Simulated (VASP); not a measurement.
# GaN (P3m1) in VASP: notebook

Runs on GaN. Level: PBEsol. Tasks: single point, relaxation of cell and atoms.

Everything below comes from runs of VASP 6.6.1. Logs are shortened: lines on timing, memory, paths and dates and some standing lists are left out, and cuts for length are marked.

## (1) The cell of the first run

Symmetry: P3m1, No. 156, trigonal system. The conventional cell has a = 3.182 Å, b = 3.182 Å, c = 23.349 Å, α = 90.00°, β = 90.00°, γ = 120.00°. Ga (site symmetry 3m) has 4 N at 1.95 Å within 2.6 Å. Ga (site symmetry 3m) has 4 N at 1.95 Å within 2.6 Å. Ga (site symmetry 3m) has 4 N at 1.95 Å within 2.6 Å. Within 2.6 Å of Ga (site symmetry 3m) lie 4 N at 1.95 Å. Ga (site symmetry 3m) has 4 N at 1.95 Å within 2.6 Å. Within 2.6 Å of Ga (site symmetry 3m) lie 4 N at 1.95 Å. Ga (site symmetry 3m) has 4 N at 1.95 Å within 2.6 Å. Within 2.6 Å of Ga (site symmetry 3m) lie 4 N at 1.95 Å.

## (2) Single point, PBEsol

INCAR reads:

```
SYSTEM = GaN
PREC = Accurate
ENCUT = 520
EDIFF = 1E-7
ISMEAR = 0
SIGMA = 0.02
LREAL = Auto
LASPH = .TRUE.
NELM = 60
ALGO = Normal
ISIF = 2
LWAVE = .FALSE.
LCHARG = .FALSE.
GGA = PS
NBANDS = 96
```

KPOINTS reads:

```
Automatic mesh
0
G
  12 12 2
  0 0 0
```

POSCAR reads:

```
GaN
1.0
    3.1817382188      0.0000000000      0.0000000000
   -1.5908691094      2.7554661257      0.0000000000
    0.0000000000      0.0000000000     23.3488210953
Ga N
9 9
Direct
    0.0000000000      0.0000000000     -0.0000999958
    0.3333333333      0.6666666667      0.1109829131
    0.0000000000      0.0000000000      0.2220723917
    0.3333333333      0.6666666667      0.3330977051
    0.6666666667      0.3333333333      0.4442818411
    0.0000000000      0.0000000000      0.5554408871
    0.3333333333      0.6666666667      0.6666587681
    0.0000000000      0.0000000000      0.7777278026
    0.3333333333      0.6666666667      0.8888147999
    0.0000000000      0.0000000000      0.0834353705
    0.3333333333      0.6666666667      0.1945159163
    0.0000000000      0.0000000000      0.3056335747
    0.3333333333      0.6666666667      0.4167143359
    0.6666666667      0.3333333333      0.5278918079
    0.0000000000      0.0000000000      0.6390253518
    0.3333333333      0.6666666667      0.7501902183
    0.0000000000      0.0000000000      0.8612651852
    0.3333333333      0.6666666667      0.9723511266
```

Potentials or basis: VASP PAW PBE potentials, release 64 (Ga_d, N).

The run is started by

```
$ cat potpaw_PBE.64/Ga_d/POTCAR potpaw_PBE.64/N/POTCAR > POTCAR
$ mpirun -np 1 vasp_std > vasp.out
```

OUTCAR:

```text
SYSTEM = GaN
   PREC = Accurate
   ENCUT = 520
   EDIFF = 1E-7
   ISMEAR = 0
   LREAL = Auto
   LASPH = .TRUE.
   NELM = 60
   ISIF = 2
   GGA = PS

 ion  position               nearest neighbor table
   1  0.000  0.000  1.000-  18 1.95  18 1.95  18 1.95  10 1.95
   2  0.333  0.667  0.111-  10 1.95  10 1.95  10 1.95  11 1.95
   3  0.000  0.000  0.222-  11 1.95  11 1.95  11 1.95  12 1.95
   4  0.333  0.667  0.333-  12 1.95  12 1.95  12 1.95  13 1.95
   5  0.667  0.333  0.444-  13 1.95  13 1.95  13 1.95  14 1.95
   6  0.000  0.000  0.555-  14 1.95  14 1.95  14 1.95  15 1.95
[... 10 lines left out ...]
  17  0.000  0.000  0.861-   9 1.95   9 1.95   9 1.95   8 1.95
  18  0.333  0.667  0.972-   1 1.95   1 1.95   1 1.95   9 1.95

  LATTYP: Found a hexagonal cell.
 ALAT       =     3.1817382188
 C/A-ratio  =     7.3383853383

  Lattice vectors:

 A1 = (   3.1817382188,   0.0000000000,   0.0000000000)
 A2 = (  -1.5908691094,   2.7554661257,   0.0000000000)
 A3 = (   0.0000000000,   0.0000000000,  23.3488210953)

Analysis of symmetry for initial positions (statically):
=====================================================================
 Subroutine PRICEL returns:
 Original cell was already a primitive cell.

 Routine SETGRP: Setting up the symmetry group for a
 hexagonal supercell.

 Subroutine GETGRP returns: Found  6 space group operations
 (whereof  6 operations were pure point group operations)
 out of a pool of 24 trial point group operations.

The static configuration has the point symmetry C_3v.

Analysis of symmetry for dynamics (positions and initial velocities):
=====================================================================
 Subroutine PRICEL returns:
 Original cell was already a primitive cell.

 Routine SETGRP: Setting up the symmetry group for a
 hexagonal supercell.

 Subroutine GETGRP returns: Found  6 space group operations
 (whereof  6 operations were pure point group operations)
 out of a pool of 24 trial point group operations.

The dynamic configuration has the point symmetry C_3v.

 Subroutine INISYM returns: Found  6 space group operations
 (whereof  6 operations are pure point group operations),
 and found     1 'primitive' translations

----------------------------------------------------------------------------------------

                                     Primitive cell

  volume of cell :     204.7031

[... 126 lines left out ...]
   ISIF   =      2    stress and relaxation
   ISYM   =      2    0-nonsym 1-usesym 2-fastsym
   POTIM  = 0.5000    time-step for ionic-motion
   TEBEG  =    0.0;   TEEND  =   0.0 temperature during run
   PSTRESS=    0.0 pullay stress
   NELECT =     162.0000    total number of electrons
   NUPDOWN=      -1.0000    fix difference up-down
   EMIN   =  10.00;   EMAX   =-10.00  energy-range for DOS
   EFERMI =   0.00;   METHOD = LEGACY
   ISMEAR =     0;   SIGMA  =   0.02  broadening in eV -4-tet -1-fermi 0-gaus
   EFERMI_NEDOS =   21; number of points for ismear=-14 and -15
   IALGO  =     38    algorithm
   IMIX   =      4    mixing-type and parameters
     AMIX     =   0.40;   BMIX     =  1.00
     AMIX_MAG =   1.60;   BMIX_MAG =  1.00
  volume/ion in A,a.u.               =      11.37        76.74
  Fermi-wavevector in a.u.,A,eV,Ry     =   1.514276  2.861567 31.198587  2.293031
  Thomas-Fermi vector in A             =   2.623955
   LORBIT       =      0    0 simple, 1 ext, 2 COOP (PROOUT), +10 PAW based schemes
   GGA     = PS    functional components
   LHFCALC =     F    Hartree Fock is set to
   AEXX    =    0.0000 exact exchange contribution
   IVDW    =     0    specifies the selected vdW correction
   LEPSILON=     F    determine dielectric tensor
   LRPA    =     F    only Hartree local field effects (RPA)
 non-spin polarized calculation
 Gauss-broadening in eV      SIGMA  =   0.02
  energy-cutoff  :      520.00
  volume of cell :      204.70
 maximum number of plane-waves:      5555
 NGX is ok and might be reduce to    24
   NGX = 11   NGY = 11   NGZ = 87

 number of electron     161.9999964 magnetization

 Free energy of the ion-electron system (eV)
  ---------------------------------------------------
  ext. energy  EPLUGINS =         0.00000000
  ---------------------------------------------------
  free energy    TOTEN  =      -118.18066209 eV

  energy without entropy =     -118.18066209  energy(sigma->0) =     -118.18066209

 E-fermi :   5.3453     XC(G=0): -11.9307

 val. band max:        5.2448200602   @ k =   0.0000   0.0000   0.0000
 cond. band min:       7.0546070793   @ k =   0.0000   0.0000   0.0000
 fundamental gap:      1.8097870191
 Fermi energy:         5.3453393349

 k-point     1 :       0.0000    0.0000    0.0000
  band No.  band energies     occupation
      1     -10.7930      2.00000
      2     -10.6414      2.00000
      3     -10.6187      2.00000
      4     -10.2906      2.00000
      5     -10.2872      2.00000
      6      -9.9778      2.00000
[... 2293 lines left out ...]
     92      12.2725      0.00000
     93      12.4136      0.00000

 [... further k-points ...]

 [bands above 93 left out]

------------------------ aborting loop because EDIFF is reached ----------------------------------------

  FORCE on cell =-STRESS in cart. coord.  units (eV):
  Direction    XX          YY          ZZ          XY          YZ          ZX
  --------------------------------------------------------------------------------------
  -------------------------------------------------------------------------------------
  Total       -0.2748091     -0.2748091     -0.2703573     -0.0000000      0.0000000      0.0000000
  in kB       -2.1508849     -2.1508849     -2.1160418     -0.0000000      0.0000000      0.0000000
  external PRESSURE =      -2.1392705 kB  Pullay stress =       0.0000000 kB

 VOLUME and BASIS-vectors are now :
 -----------------------------------------------------------------------------
  energy-cutoff  :      520.00
  volume of cell :      204.70
      direct lattice vectors                 reciprocal lattice vectors
     3.181738219  0.000000000  0.000000000     0.314293613  0.181457502  0.000000000
    -1.590869109  2.755466126  0.000000000     0.000000000  0.362915004  0.000000000
     0.000000000  0.000000000 23.348821095     0.000000000  0.000000000  0.042828715

 POSITION                                       TOTAL-FORCE (eV/Angst)
 -----------------------------------------------------------------------------------
      0.00000      0.00000     23.34649         0.000000      0.000000      0.000827
     -0.00000      1.83698      2.59132         0.000000      0.000000      0.001781
      0.00000      0.00000      5.18513        -0.000000      0.000000      0.004073
     -0.00000      1.83698      7.77744         0.000000     -0.000000      0.002596
      1.59087      0.91849     10.37346        -0.000000      0.000000     -0.000741
      0.00000      0.00000     12.96889        -0.000000      0.000000     -0.001700
[... 10 lines left out ...]
      0.00000      0.00000     20.10953        -0.000000     -0.000000     -0.001234
     -0.00000      1.83698     22.70325         0.000000     -0.000000     -0.000994
 -----------------------------------------------------------------------------------
    total drift:                               -0.000003     -0.000004      0.029172

  FREE ENERGIE OF THE ION-ELECTRON SYSTEM (eV)
  ---------------------------------------------------
  free  energy   TOTEN  =      -118.1806620899 eV

  energy  without entropy=     -118.1806620899  energy(sigma->0) =     -118.18066209
```

OSZICAR:

```text
N       E                     dE             d eps       ncg     rms          rms(c)
DAV:   1     0.240810360662E+04    0.24081E+04   -0.66166E+04  8344   0.315E+03
DAV:   2     0.511472131002E+03   -0.18966E+04   -0.17918E+04  7296   0.922E+02
DAV:   3    -0.626275981098E+02   -0.57410E+03   -0.54370E+03  9008   0.299E+02
[... 11 lines left out ...]
DAV:  15    -0.118180659662E+03    0.13147E-04   -0.81935E-05 12552   0.740E-02    0.968E-03
DAV:  16    -0.118180661321E+03   -0.16598E-05   -0.26676E-05 12304   0.453E-02    0.129E-02
DAV:  17    -0.118180661756E+03   -0.43408E-06   -0.93873E-06  9056   0.254E-02    0.711E-03
DAV:  18    -0.118180662017E+03   -0.26106E-06   -0.13214E-06  9760   0.916E-03    0.213E-03
DAV:  19    -0.118180662090E+03   -0.73283E-07   -0.30602E-07  5624   0.839E-03
   1 F= -.11818066E+03 E0= -.11818066E+03  d E =-.839976E-15
```

stdout:

```text
POSCAR found type information on POSCAR GaN
 POSCAR found :  2 types and      18 ions
 scaLAPACK will be used
 -----------------------------------------------------------------------------
|                                                                             |
|                                                                             |
|     You enforced a specific xc type in the INCAR file but a different       |
|     I HOPE YOU KNOW WHAT YOU ARE DOING!                                     |
|                                                                             |
 -----------------------------------------------------------------------------

 LDA part: xc-table for (Slater+PW92), standard interpolation
 POSCAR, INCAR and KPOINTS ok, starting setup
 FFT: planning ... GRIDC
 FFT: planning ... GRID_SOFT
 FFT: planning ... GRID
 WAVECAR not read
 entering main loop
```

Run time: 18 min. Hardware: 1 thread of AMD EPYC 9R45 (Zen 5), shared host; peak memory 0.57 GiB.

What came out:

| Property | Result |
| --- | --- |
| Free energy | -118.1807 eV |
| Pressure | -0.2 GPa |
| Largest force | 0.006 eV/Å |
| Band gap on the k mesh | 1.81 eV, direct |

Forces on the atoms (eV/Å):
```
Ga   0.000  0.000  0.001
Ga   0.000  0.000  0.002
Ga   0.000  0.000  0.004
Ga   0.000  0.000  0.003
Ga   0.000  0.000 -0.001
Ga   0.000  0.000 -0.002
Ga   0.000  0.000  0.001
Ga   0.000  0.000  0.002
Ga   0.000  0.000  0.000
N    0.000  0.000 -0.001
N    0.000  0.000  0.001
N    0.000  0.000 -0.006
N    0.000  0.000 -0.002
N    0.000  0.000 -0.002
N    0.000  0.000  0.003
N    0.000  0.000  0.000
N    0.000  0.000 -0.001
N    0.000  0.000 -0.001
```

Caveat: the PAW data sets were made with another functional, which shifts forces and pressure a little. A k mesh can miss the band edges.

## (3) Single point, PBEsol

INCAR reads:

```
SYSTEM = GaN
PREC = Accurate ; ENCUT = 520
EDIFF = 1E-7 ; ISMEAR = 0
SIGMA = 0.02 ; LREAL = .False.
LASPH = .True. ; NELM = 100
ALGO = Normal ; ISIF = 2
LWAVE = .False. ; LCHARG = .True.
GGA = PS ; LELF = .True.
LVHAR = .True. ; NBANDS = 66
```

KPOINTS reads:

```
Automatic mesh
0
Gamma
  12 12 2
  0 0 0
```

POSCAR reads:

```
GaN
1.0
    3.1815983106      0.0000000000      0.0000000000
   -1.5907991553      2.7553449617      0.0000000000
    0.0000000000      0.0000000000     15.5663185739
Ga N
6 6
Direct
    0.0000000000      0.0000000000     -0.0001471641
    0.3333333333      0.6666666667      0.1663735788
    0.6666666667      0.3333333333      0.3332488487
    0.3333333333      0.6666666667      0.4997391494
    0.0000000000      0.0000000000      0.6666078359
    0.3333333333      0.6666666667      0.8332121327
    0.0000000000      0.0000000000      0.1251732674
    0.3333333333      0.6666666667      0.2917441608
    0.6666666667      0.3333333333      0.4585579294
    0.3333333333      0.6666666667      0.6251131110
    0.0000000000      0.0000000000      0.7918833033
    0.3333333333      0.6666666667      0.9584938468
```

Potentials or basis: VASP PAW PBE potentials, release 64 (Ga_d, N).

The run is started by

```
$ cat potpaw_PBE.64/Ga_d/POTCAR potpaw_PBE.64/N/POTCAR > POTCAR
$ mpirun -np 1 vasp_std > vasp.out
```

OUTCAR:

```text
SYSTEM = GaN
   PREC = Accurate
   ENCUT = 520
   EDIFF = 1E-7
   ISMEAR = 0
   LREAL = .False.
   LASPH = .True.
   NELM = 100
   ISIF = 2
   GGA = PS

 ion  position               nearest neighbor table
   1  0.000  0.000  1.000-  12 1.95  12 1.95  12 1.95   7 1.95
   2  0.333  0.667  0.166-   7 1.95   7 1.95   7 1.95   8 1.95
   3  0.667  0.333  0.333-   8 1.95   8 1.95   8 1.95   9 1.95
   4  0.333  0.667  0.500-   9 1.95   9 1.95   9 1.95  10 1.95
   5  0.000  0.000  0.667-  10 1.95  10 1.95  10 1.95  11 1.95
   6  0.333  0.667  0.833-  11 1.95  11 1.95  11 1.95  12 1.95
   7  0.000  0.000  0.125-   2 1.95   2 1.95   2 1.95   1 1.95
[... 1888 lines left out ...]
  energy-cutoff  :      520.00
  volume of cell :      136.46
      direct lattice vectors                 reciprocal lattice vectors
     3.181598311  0.000000000  0.000000000     0.314307434  0.181465481  0.000000000
    -1.590799155  2.755344962  0.000000000     0.000000000  0.362930963  0.000000000
     0.000000000  0.000000000 15.566318574     0.000000000  0.000000000  0.064241265

 POSITION                                       TOTAL-FORCE (eV/Angst)
 -----------------------------------------------------------------------------------
      0.00000      0.00000     15.56403        -0.000000      0.000000     -0.001337
     -0.00000      1.83690      2.58982         0.000000     -0.000000     -0.003824
      1.59080      0.91845      5.18746         0.000000      0.000000     -0.004313
     -0.00000      1.83690      7.77910         0.000000      0.000000     -0.002147
      0.00000      0.00000     10.37663         0.000000     -0.000000     -0.007276
     -0.00000      1.83690     12.97005         0.000000      0.000000     -0.001985
      0.00000      0.00000      1.94849         0.000000      0.000000     -0.001967
     -0.00000      1.83690      4.54138        -0.000000      0.000000      0.008104
      1.59080      0.91845      7.13806        -0.000000      0.000000     -0.001415
     -0.00000      1.83690      9.73071        -0.000000     -0.000000      0.006835
      0.00000      0.00000     12.32671         0.000000     -0.000000      0.004427
     -0.00000      1.83690     14.92022        -0.000000     -0.000000      0.004898
 -----------------------------------------------------------------------------------
    total drift:                               -0.000001     -0.000003     -0.001186

  FREE ENERGIE OF THE ION-ELECTRON SYSTEM (eV)
  ---------------------------------------------------
  free  energy   TOTEN  =       -78.7847194788 eV

  energy  without entropy=      -78.7847194788  energy(sigma->0) =      -78.78471948
```

stdout:

```text
POSCAR found type information on POSCAR GaN
 POSCAR found :  2 types and      12 ions
 scaLAPACK will be used
 -----------------------------------------------------------------------------
|                                                                             |
|                                                                             |
|     You enforced a specific xc type in the INCAR file but a different       |
|     I HOPE YOU KNOW WHAT YOU ARE DOING!                                     |
|                                                                             |
 -----------------------------------------------------------------------------

 LDA part: xc-table for (Slater+PW92), standard interpolation
 POSCAR, INCAR and KPOINTS ok, starting setup
 FFT: planning ... GRIDC
 FFT: planning ... GRID_SOFT
 FFT: planning ... GRID
 WAVECAR not read
 entering main loop
```

Wall time 19 min (1 thread of AMD EPYC 7R13, shared host); peak memory 0.36 GiB.

Results:

| Property | Result |
| --- | --- |
| Free energy | -78.7847 eV |
| Pressure | -0.2 GPa |
| Largest force | 0.008 eV/Å |
| Band gap on the k mesh | 1.83 eV, direct |

Forces on the atoms (eV/Å):
```
Ga   0.000  0.000 -0.001
Ga   0.000  0.000 -0.004
Ga   0.000  0.000 -0.004
Ga   0.000  0.000 -0.002
Ga   0.000  0.000 -0.007
Ga   0.000  0.000 -0.002
N    0.000  0.000 -0.002
N    0.000  0.000  0.008
N    0.000  0.000 -0.001
N    0.000  0.000  0.007
N    0.000  0.000  0.004
N    0.000  0.000  0.005
```

Levels at points of the mesh, in eV from the valence-band top:
```csv
k point,band 51,band 52,band 53,band 54,band 55,band 56,band 57,band 58
"(0.00, 0.00, 0.00)",-0.27,-0.03,0.00,0.00,1.83,3.43,3.53,4.27
"(0.50, 0.00, 0.00)",-1.60,-1.51,-1.50,-1.01,4.00,4.01,4.48,4.69
"(0.00, 0.00, 0.50)",-0.09,-0.09,-0.06,-0.06,2.47,2.54,4.06,4.23
"(0.50, 0.00, 0.50)",-1.87,-1.38,-1.16,-1.13,3.75,4.06,4.62,4.90
```

Caveat: the PAW data sets were made with another functional, which shifts forces and pressure a little.

(Continued in part 2 of 3.)
